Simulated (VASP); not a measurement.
Input:

```yaml
crystal:
  lattice:
    - [1.50316, -2.60355, 0.00000]
    - [1.50316, 2.60355, 0.00000]
    - [0.00000, 0.00000, 3.29222]
  atoms:
    - { symbol: Al, position: [0.00000, 0.00000, 0.00000] }
    - { symbol: B, position: [0.33333, 0.66667, 0.50000] }
    - { symbol: B, position: [0.66667, 0.33333, 0.50000] }
```

All values below come from PBE GGA, VASP's PBE PAW potentials (set 64) (plane waves; VASP). Run with 520 eV cut-off, Gaussian smearing of 0.050 eV, potentials Al B.

Question: Give the energies of bands 2 to 7 at the high-symmetry points, in eV from the Fermi level.

Answer: 
```tsv
band	Γ	M	K	A	L	H
2	-5.30	-11.11	-9.96	-11.37	-9.62	-8.41
3	-1.62	-4.66	-9.34	-0.99	-6.94	-8.13
4	-1.62	-1.52	0.17	-0.99	-5.14	-5.24
5	-0.86	0.93	0.17	4.49	-3.99	-5.24
6	3.37	1.31	4.05	4.49	3.63	-1.71
7	3.37	3.12	4.05	6.40	4.72	8.85
```

It has no gap at this level: it comes out as a metal or semimetal.

The compound is AlB2 in the AlB2 type structure. It was relaxed first. The electron count is odd and the run is not spin-polarised, which forces a metal.
